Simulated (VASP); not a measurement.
All values below come from PBE GGA, VASP's PBE PAW potentials (set 64) (plane waves; VASP).

A VASP calculation is set up with these files.

KPOINTS:
```
K-points
0
gamma
  1 1 1
```

### POSCAR
```
Cd31CuTe32
1
   13.2498873621     0.0000000000     0.0000000000
    0.0000000000    13.2498873621    -0.0000000000
   -0.0000000000    -0.0000000000    13.2498873621
Cd Te Cu
31 32 1
Direct
  0.5001333245   0.0002952376   0.0000336882
  0.7494305489   0.2503800519   0.9999634020
  0.7494404857   0.9997542112   0.2506225291
  0.0000014719   0.0000133520   0.0000391082
  0.2506037734   0.2505535764   0.0004233727
  0.4999628023   0.4999217674   0.0002040551
  0.7494307931   0.7494637579   0.0002170996
  0.2505501214   0.0004797349   0.2505641252
  0.5038199303   0.2553185280   0.2552982816
  0.7452377737   0.4964141758   0.2549328328
  0.4999579393   0.0000215843   0.4998758472
  0.7451988612   0.2548610047   0.4964730232
  0.7494699182   0.0002378713   0.7493521456
  0.9999219785   0.5000086502   0.0001096025
  0.2505202467   0.7495292644   0.9999223240
  0.0003662258   0.2505421142   0.2505880895
  0.2550670806   0.5040559863   0.2549748170
  0.4961065123   0.7451901180   0.2549856548
  0.9997865163   0.0001606509   0.5001969532
  0.2549943730   0.2550091596   0.5036760079
  0.7447892833   0.7447268235   0.5038431387
  0.2505294594   0.9998721098   0.7494791999
  0.4966083839   0.2547377232   0.7454295065
  0.7454417982   0.5034613469   0.7454572913
  0.9997837866   0.7495459559   0.2506369346
  0.0000094353   0.4999789741   0.4999007393
  0.2548363932   0.7452960001   0.4960891589
  0.9999213523   0.2504083169   0.7494210647
  0.2543928199   0.4967779210   0.7456220698
  0.5036107735   0.7453605698   0.7453761903
  0.0000829334   0.7496386561   0.7493380607
  0.6244004838   0.1261315727   0.1264267881
  0.8739416780   0.3753695623   0.1262159364
  0.8739702830   0.1261227357   0.3754448021
  0.1250327497   0.1250199296   0.1250791039
  0.3751419338   0.3751793303   0.1264417191
  0.6248658246   0.6248893767   0.1262906531
  0.8750050833   0.8750637561   0.1250114978
  0.3753103457   0.1263729192   0.3752369108
  0.6154485747   0.3850660253   0.3852280355
  0.8739065836   0.6249538586   0.3750958540
  0.6248057158   0.1262071547   0.6247551590
  0.8740561977   0.3750269329   0.6249832639
  0.8749869790   0.1248651896   0.8750186540
  0.1260433448   0.6246385526   0.1261900767
  0.3754237895   0.8741288461   0.1262001951
  0.1263272790   0.3752633991   0.3750690765
  0.3850623342   0.6151498104   0.3851346492
  0.6248600810   0.8737987609   0.3751981617
  0.1261390405   0.1259597299   0.6244021040
  0.3840163409   0.3846756079   0.6163781336
  0.6153719536   0.6151123224   0.6161956833
  0.8737643869   0.8740128604   0.6243956417
  0.3754662373   0.1260225313   0.8740622829
  0.6250368753   0.3749929980   0.8741296569
  0.8740456552   0.6246424534   0.8740140108
  0.1260703268   0.8742010938   0.3754594276
  0.1260432877   0.6250591692   0.6247898856
  0.3750858652   0.8739855411   0.6248755935
  0.1259932121   0.3753942338   0.8741525485
  0.3750253467   0.6250615142   0.8741265392
  0.6245915077   0.8741741356   0.8740495661
  0.1249227141   0.8751218253   0.8749857929
  0.4996978928   0.4997280760   0.5008882824
```

**INCAR**
```
GGA = PE
LMAXMIX = 4   ! l cut-off of mixed one-centre charges
NUPDOWN = 1
PREC = Normal
IBRION = 2
ENCUT = 400   ! plane-wave cut-off (eV)
NELMIN = 4
LREAL = Auto   ! projection in real space or not
LASPH = .True.   ! aspherical one-centre terms
EDIFF = 1E-5   ! SCF stop (eV)
SYSTEM = Cd31CuTe32
LORBIT = 10
EDIFFG = -0.03
NELECT = 577.0
NSW = 120
ISYM = 0
LCHARG = .False.
MAGMOM = 64*0.0156
ISIF = 2
ALGO = Fast   ! Davidson, then RMM-DIIS
NELM = 100   ! most electronic steps
SIGMA = 0.05
LWAVE = .False.
ISMEAR = 0   ! Gaussian
ISPIN = 2
```

POTCAR, in this order: Cd Te Cu (PBE.64 set). Program: vasp_gam.

Output

OUTCAR:
```
 ion  position               nearest neighbor table
   1  0.500  0.000  0.000-  54 2.88  32 2.88  62 2.88  46 2.88
   2  0.749  0.250  1.000-  55 2.87  32 2.87  33 2.87  44 2.88
   3  0.749  1.000  0.251-  49 2.87  32 2.87  34 2.87  38 2.88
   4  0.000  0.000  0.000-  63 2.87  44 2.87  38 2.87  35 2.87
   5  0.251  0.251  0.000-  36 2.87  60 2.87  54 2.87  35 2.87
   6  0.500  0.500  0.000-  36 2.87  37 2.88  55 2.88  61 2.88
   7  0.749  0.749  0.000-  37 2.87  56 2.87  62 2.87  38 2.88
   8  0.251  0.000  0.251-  39 2.87  35 2.87  46 2.87  57 2.87
   9  0.504  0.255  0.255-  40 2.85  39 2.89  36 2.89  32 2.90
  10  0.745  0.496  0.255-  40 2.85  41 2.89  37 2.89  33 2.90
  11  0.500  0.000  0.500-  39 2.87  49 2.87  59 2.88  42 2.88
  12  0.745  0.255  0.496-  40 2.85  42 2.89  43 2.89  34 2.90
  13  0.749  0.000  0.749-  42 2.87  53 2.87  62 2.87  44 2.87
  14  1.000  0.500  0.000-  56 2.88  60 2.88  33 2.88  45 2.88
  15  0.251  0.750  1.000-  61 2.87  45 2.87  46 2.87  63 2.88
  16  0.000  0.251  0.251-  47 2.87  33 2.87  34 2.87  35 2.87
  17  0.255  0.504  0.255-  48 2.85  36 2.89  47 2.89  45 2.90
  18  0.496  0.745  0.255-  48 2.85  49 2.89  37 2.89  46 2.90
  19  1.000  0.000  0.500-  50 2.88  53 2.88  34 2.88  57 2.88
  20  0.255  0.255  0.504-  51 2.85  39 2.89  47 2.89  50 2.90
  21  0.745  0.745  0.504-  52 2.85  49 2.89  41 2.89  53 2.90
  22  0.251  1.000  0.749-  59 2.87  50 2.87  54 2.87  63 2.88
  23  0.497  0.255  0.745-  51 2.85  42 2.89  55 2.89  54 2.90
  24  0.745  0.503  0.745-  52 2.84  43 2.89  55 2.89  56 2.90
  25  1.000  0.750  0.251-  41 2.87  45 2.87  57 2.87  38 2.88
  26  0.000  0.500  0.500-  47 2.88  41 2.88  43 2.88  58 2.88
  27  0.255  0.745  0.496-  48 2.85  59 2.89  58 2.89  57 2.90
  28  1.000  0.250  0.749-  43 2.87  50 2.87  60 2.87  44 2.88
  29  0.254  0.497  0.746-  51 2.84  61 2.89  58 2.89  60 2.90
  30  0.504  0.745  0.745-  52 2.85  61 2.89  59 2.89  62 2.90
  31  0.000  0.750  0.749-  58 2.87  53 2.87  56 2.87  63 2.88
  32  0.624  0.126  0.126-   3 2.87   2 2.87   1 2.88   9 2.90
  33  0.874  0.375  0.126-  16 2.87   2 2.87  14 2.88  10 2.90
  34  0.874  0.126  0.375-  16 2.87   3 2.87  19 2.88  12 2.90
  35  0.125  0.125  0.125-   4 2.87   8 2.87  16 2.87   5 2.87
  36  0.375  0.375  0.126-   5 2.87   6 2.87   9 2.89  17 2.89
  37  0.625  0.625  0.126-   7 2.87   6 2.88  10 2.89  18 2.89
  38  0.875  0.875  0.125-   4 2.87   3 2.88  25 2.88   7 2.88
  39  0.375  0.126  0.375-   8 2.87  11 2.87  20 2.89   9 2.89
...
```

**OSZICAR**
```
       N       E                     dE             d eps       ncg     rms          rms(c)
DAV:   1     0.485679770391E+04    0.48568E+04   -0.24214E+05  1400   0.127E+03
DAV:   2     0.313343822675E+03   -0.45435E+04   -0.43086E+04  1528   0.354E+02
DAV:   3    -0.138543579121E+03   -0.45189E+03   -0.43701E+03  1592   0.113E+02
DAV:   4    -0.156798120127E+03   -0.18255E+02   -0.18069E+02  1632   0.232E+01
DAV:   5    -0.157718277737E+03   -0.92016E+00   -0.91918E+00  1880   0.499E+00    0.297E+01
RMM:   6    -0.149662960489E+03    0.80553E+01   -0.21708E+01  1401   0.881E+00    0.225E+01
RMM:   7    -0.149916092128E+03   -0.25313E+00   -0.16108E+01  1627   0.514E+00    0.170E+01
RMM:   8    -0.150787042488E+03   -0.87095E+00   -0.21987E+01  1743   0.596E+00    0.107E+01
RMM:   9    -0.149645564941E+03    0.11415E+01   -0.30380E+00  1473   0.329E+00    0.506E+00
RMM:  10    -0.149242417483E+03    0.40315E+00   -0.10437E+00  1552   0.148E+00    0.287E+00
RMM:  11    -0.149149974770E+03    0.92443E-01   -0.78462E-01  1676   0.108E+00    0.624E-01
RMM:  12    -0.149148132906E+03    0.18419E-02   -0.36453E-02  1783   0.342E-01    0.354E-01
RMM:  13    -0.149149618616E+03   -0.14857E-02   -0.12780E-02  1552   0.155E-01    0.281E-01
RMM:  14    -0.149149554515E+03    0.64101E-04   -0.29620E-03  1470   0.987E-02    0.144E-01
RMM:  15    -0.149149714806E+03   -0.16029E-03   -0.12500E-03  1349   0.445E-02    0.604E-02
RMM:  16    -0.149149778998E+03   -0.64192E-04   -0.34522E-04  1282   0.297E-02    0.293E-02
RMM:  17    -0.149149799948E+03   -0.20950E-04   -0.98139E-05  1083   0.172E-02    0.293E-02
RMM:  18    -0.149149803736E+03   -0.37879E-05   -0.19852E-05   901   0.104E-02
   1 F= -.14914980E+03 E0= -.14914980E+03  d E =-.149150E+03  mag=     1.0000
       N       E                     dE             d eps       ncg     rms          rms(c)
DAV:   1    -0.149150509096E+03   -0.70915E-03   -0.19315E-01  1488   0.679E-01    0.933E-02
RMM:   2    -0.149150664136E+03   -0.15504E-03   -0.18672E-03  1613   0.821E-02    0.263E-02
RMM:   3    -0.149150694397E+03   -0.30261E-04   -0.41586E-04  1550   0.477E-02    0.260E-02
RMM:   4    -0.149150696853E+03   -0.24554E-05   -0.81239E-05   965   0.204E-02
   2 F= -.14915070E+03 E0= -.14915070E+03  d E =-.893117E-03  mag=     1.0000
       N       E                     dE             d eps       ncg     rms          rms(c)
DAV:   1    -0.149151004087E+03   -0.30969E-03   -0.78274E-01  1472   0.136E+00    0.176E-01
RMM:   2    -0.149151623296E+03   -0.61921E-03   -0.71528E-03  1614   0.162E-01    0.485E-02
RMM:   3    -0.149151746594E+03   -0.12330E-03   -0.13596E-03  1748   0.697E-02    0.533E-02
RMM:   4    -0.149151746868E+03   -0.27446E-06   -0.11563E-04  1213   0.293E-02    0.415E-02
RMM:   5    -0.149151741919E+03    0.49491E-05   -0.51028E-05  1032   0.169E-02
   3 F= -.14915174E+03 E0= -.14915174E+03  d E =-.193818E-02  mag=     1.0000
```

**OUTCAR**
```
------------------------ aborting loop because EDIFF is reached ----------------------------------------
  FORCE on cell =-STRESS in cart. coord.  units (eV):
  Direction    XX          YY          ZZ          XY          YZ          ZX
  --------------------------------------------------------------------------------------
  Total       11.9334411     11.9695753     11.9577598     -0.0502734     -0.0132729     -0.0244360
  in kB        8.2193924      8.2442806      8.2361424     -0.0346268     -0.0091419     -0.0168308
  external PRESSURE =       8.2332718 kB  Pullay stress =       0.0000000 kB
  volume of cell :     2326.14
      direct lattice vectors                 reciprocal lattice vectors
    13.249887362  0.000000000  0.000000000     0.075472340  0.000000000  0.000000000
     0.000000000 13.249887362  0.000000000     0.000000000  0.075472340  0.000000000
     0.000000000  0.000000000 13.249887362     0.000000000  0.000000000  0.075472340
  FREE ENERGIE OF THE ION-ELECTRON SYSTEM (eV)
  ---------------------------------------------------
  free  energy   TOTEN  =      -149.1517419193 eV

  energy  without entropy=     -149.1517418794  energy(sigma->0) =     -149.15174190

 total charge

# of ion       s       p       d       tot
------------------------------------------
    1        0.463   0.279   9.532  10.273
    2        0.463   0.283   9.531  10.278
    3        0.463   0.283   9.531  10.277
    4        0.464   0.285   9.531  10.280
    5        0.463   0.283   9.531  10.278
    6        0.463   0.284   9.531  10.278
    7        0.463   0.283   9.531  10.277
    8        0.463   0.283   9.531  10.278
    9        0.465   0.280   9.531  10.276
   10        0.464   0.280   9.531  10.275
   11        0.463   0.284   9.531  10.278
   12        0.464   0.280   9.531  10.275
   13        0.463   0.283   9.531  10.278
   14        0.463   0.279   9.532  10.273
   15        0.463   0.283   9.531  10.278
   16        0.463   0.283   9.531  10.278
   17        0.464   0.280   9.531  10.275
   18        0.464   0.280   9.531  10.275
   19        0.463   0.279   9.532  10.273
   20        0.464   0.280   9.531  10.275
   21        0.464   0.280   9.531  10.275
   22        0.463   0.283   9.531  10.277
   23        0.464   0.280   9.531  10.276
   24        0.464   0.280   9.531  10.275
   25        0.463   0.283   9.531  10.278
   26        0.463   0.284   9.531  10.278
   27        0.464   0.280   9.531  10.275
   28        0.463   0.283   9.531  10.278
   29        0.464   0.280   9.531  10.275
   30        0.464   0.280   9.531  10.275
   31        0.463   0.283   9.531  10.278
   32        1.354   2.045   0.016   3.415
   33        1.354   2.045   0.016   3.415
   34        1.354   2.045   0.016   3.415
   35        1.354   2.048   0.017   3.419
   36        1.354   2.046   0.016   3.417
   37        1.354   2.046   0.016   3.417
   38        1.354   2.048   0.017   3.418
   39        1.354   2.047   0.016   3.417
   40        1.352   2.034   0.025   3.411
   41        1.354   2.047   0.016   3.417
   42        1.354   2.047   0.016   3.417
   43        1.354   2.047   0.016   3.417
   44        1.354   2.048   0.017   3.418
   45        1.354   2.045   0.016   3.415
   46        1.354   2.045   0.016   3.415
   47        1.354   2.047   0.016   3.417
   48        1.352   2.034   0.025   3.411
   49        1.354   2.046   0.016   3.417
   50        1.354   2.045   0.016   3.416
   51        1.352   2.035   0.024   3.412
   52        1.352   2.035   0.024   3.411
   53        1.354   2.045   0.016   3.415
   54        1.354   2.045   0.016   3.415
   55        1.354   2.047   0.016   3.417
   56        1.354   2.045   0.016   3.415
   57        1.354   2.045   0.016   3.415
   58        1.354   2.046   0.016   3.417
   59        1.354   2.046   0.016   3.417
   60        1.354   2.045   0.016   3.415
   61        1.354   2.047   0.016   3.417
   62        1.354   2.045   0.016   3.415
   63        1.354   2.048   0.017   3.418
   64        0.352   0.280   9.278   9.910
--------------------------------------------------
tot         58.042  74.447 305.296 437.785

 magnetization (x)

# of ion       s       p       d       tot
------------------------------------------
    1        0.011   0.000  -0.000   0.011
    2        0.011   0.000  -0.000   0.011
    3        0.011   0.000  -0.000   0.011
    4        0.011   0.000  -0.000   0.012
    5        0.011   0.000  -0.000   0.011
    6        0.011   0.000  -0.000   0.011
    7        0.011   0.000  -0.000   0.011
    8        0.011   0.000  -0.000   0.011
    9        0.010   0.000  -0.000   0.011
   10        0.010   0.000  -0.000   0.011
   11        0.011   0.000  -0.000   0.011
   12        0.010   0.000  -0.000   0.011
   13        0.011   0.000  -0.000   0.011
   14        0.011   0.000  -0.000   0.011
   15        0.011   0.000  -0.000   0.011
   16        0.011   0.000  -0.000   0.011
   17        0.010   0.000  -0.000   0.011
...
```
(Selected blocks of OUTCAR.)

**CONTCAR**
```
Cd31CuTe32
   1.00000000000000
    13.2498873621000008    0.0000000000000000    0.0000000000000000
     0.0000000000000000   13.2498873621000008    0.0000000000000000
     0.0000000000000000    0.0000000000000000   13.2498873621000008
  Cd              Te              Cu
    31    32     1
Direct
     0.5001170624735711    0.0002119894267793    0.0001230874011974
     0.7494679621368557    0.2503312683844601    0.0000447330511806
     0.7494775040316959    0.9997853538634702    0.2505548456554062
     0.0000020251968160    0.0000224978277406    0.0000560477529295
     0.2505892474521049    0.2505192292288903    0.0003560815622310
     0.4999741189928167    0.4999537702408391    0.0001636731141535
     0.7494554828168550    0.7494476518930758    0.0001865570878751
     0.2505774234622599    0.0004126614102725    0.2506012451657280
     0.5036657402870190    0.2553509969069227    0.2553261159817373
     0.7451509187261266    0.4966366197990615    0.2550032722028641
     0.4999453116071471    0.0000012322763137    0.4998591408000425
     0.7451941071050062    0.2549147247097863    0.4967103979581637
     0.7494217822108765    0.0002251914209053    0.7494093794326123
     0.9999122234424900    0.4999987502126961    0.0001681849084893
     0.2504863110541177    0.7496264384542621    0.9999802092759392
     0.0003074659277170    0.2505415729486185    0.2505738073972568
     0.2550719670896555    0.5038012531057409    0.2550927712600565
     0.4963675276561231    0.7450978945529476    0.2550688996443486
     0.9998087171079286    0.0001085493585298    0.5001096907234795
     0.2550041663350089    0.2550756963132950    0.5034856094388981
     0.7447964534781328    0.7447573127817295    0.5036385293670416
     0.2505513734534796    0.9998684005024113    0.7494595981649914
     0.4968153894892651    0.2548192079148526    0.7453272810781467
     0.7454304778438706    0.5031545394494494    0.7454608217704557
     0.9998853721990797    0.7496240014611669    0.2505625375300286
     0.0000278571975121    0.4999677653845355    0.4998770258143446
     0.2549063098605157    0.7451723058938262    0.4963561657369174
     0.9999715239106013    0.2503786294323181    0.7494348515302709
     0.2544191781587007    0.4970424042693431    0.7455755465367760
     0.5033253510729538    0.7453543914666442    0.7453557867760711
     0.0000527620066750    0.7496758239073225    0.7493731053871288
     0.6243309202792979    0.1262283585326757    0.1264536309286541
     0.8739246359478591    0.3755169268148470    0.1262451894355356
     0.8739411028203256    0.1262139927170708    0.3756004828431337
     0.1250687178015299    0.1251210669209263    0.1250799983479915
     0.3752209636061664    0.3752634745858319    0.1262790393727269
     0.6247397538573377    0.6248235935403131    0.1261232714914712
     0.8748829897519308    0.8749169168840297    0.1251204410573729
     0.3753167189020278    0.1262744513074368    0.3752923124791381
     0.6151707435442707    0.3852269668521151    0.3853115670659087
     0.8739491901334163    0.6248681625016693    0.3752809679758673
     0.6247577349645721    0.1260673252973084    0.6247512288643328
     0.8741239794565084    0.3751380575914179    0.6248780111009794
     0.8748974478431628    0.1251083449415664    0.8749085905258042
     0.1260348793870476    0.6244929426300079    0.1262397171047784
     0.3756023184296571    0.8741178115427206    0.1261830630752742
     0.1261904791221266    0.3753392286966506    0.3751734405872149
     0.3851522154056438    0.6149809496016162    0.3852931673661167
     0.6247840577523438    0.8738515810833979    0.3753027421780363
     0.1261575557043428    0.1260430610669558    0.6242946631286759
     0.3844396267730338    0.3848049381441765    0.6160418855265412
     0.6151398595922715    0.6149966124321913    0.6157993493514864
     0.8737164045429568    0.8739162830666660    0.6242513186172441
     0.3756385117847924    0.1261090165198010    0.8740693669638631
     0.6249113427390325    0.3751191646876105    0.8742531465364044
     0.8740685596367027    0.6244833105175142    0.8740152642313872
     0.1260422091345778    0.8742075955729617    0.3756626527151753
     0.1259431257863735    0.6249939791036869    0.6247035897995198
     0.3751985557976922    0.8739848584756102    0.6247679556741851
     0.1259558324622530    0.3755576317723890    0.8742117339109651
     0.3751733878494055    0.6249449982583576    0.8742240664655311
     0.6244080350444368    0.8741539973110475    0.8740418930109574
     0.1250666170430851    0.8749471391743349    0.8748923890864140
     0.4997394134208376    0.4997161364568807    0.5009308636745370
```

The cell is charged, with a uniform compensating background. The supercell is sampled at Γ alone, which is coarse: total energies, pressure and levels can be off, energies of defects by several tenths of an eV.

The cell is a supercell with a defect, built from CdTe (zinc blende): Cu_Cd, charge -2. The unpaired electron is spread evenly over the whole cell: it sits in the conduction band, not on the defect, so this is no bound -2 state of Cu_Cd.
